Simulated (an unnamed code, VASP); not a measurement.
# LiSnF3 in VASP and in the unnamed code

```
CELL_PARAMETERS angstrom
3.94641 0.00000 0.00000
0.00000 3.94641 0.00000
0.00000 0.00000 4.43520
ATOMIC_POSITIONS crystal
Li 0.50000 0.50000 0.50000
Sn 0.00000 0.00000 0.00000
F 0.00000 0.00000 0.50000
F 0.00000 0.50000 0.00000
F 0.50000 0.00000 0.00000
```

Change from the starting cell: species swapped into the KCrF3 type (P4/mmm, No. 123).

Alike in both runs: task relaxation of cell and atoms; functional PBE; k mesh 4 × 4 × 4; occupations gaussian, width 0.1 eV; no spin polarisation.

|  | VASP | unnamed code |
| --- | --- | --- |
| version | VASP 6.6.1 | unnamed code |
| potentials or method | VASP PAW PBE potentials, release 64 (Li_sv, Sn_d, F) | scalar-relativistic, plane waves, PAW |
| plane-wave cutoff (eV) | 600 | 420 |
| valence electrons in the cell | 38 | 38 |

```tsv
	VASP	unnamed code	unnamed code less VASP
gap on the k mesh at the Fermi level, each at its own relaxed structure (eV)	0.78	0.91	+0.137
relaxed volume (Å³/atom)	19.95	20.44	+0.484
relaxed cell length with the largest relative difference (Å)	4.618	4.672	+0.0539
energy change over the relaxation (meV/atom)	-597	-604	-6.9
```

Caveats: the cutoff is under 1.25 times the usual one of these potentials, so pressure, stress and relaxed cells hold a basis-set (Pulay) error (VASP); the volume moved by over 15 % (VASP); spin-orbit coupling is left out, which moves the levels of the heavy elements. A k mesh can miss the band edges.

Time and hardware:

|  | VASP | unnamed code |
| --- | --- | --- |
| wall time | not given | 32 s |
| run on | 1 core | 1 thread |
| processor | Intel Xeon 6975P-C | Arm Neoverse V1 |
| launch command | `mpirun -np 1 vasp_std > vasp.out` | `dft run input.yaml --threads 1 --pin off --max-ram 2048MiB --backend cpu --events-out ev --progress --plain --runs-dir out` |

Each run was timed once on a host shared with other jobs, which can slow it. The unnamed code's time covers its whole relaxation, of 13 steps. The unnamed code was a development build.
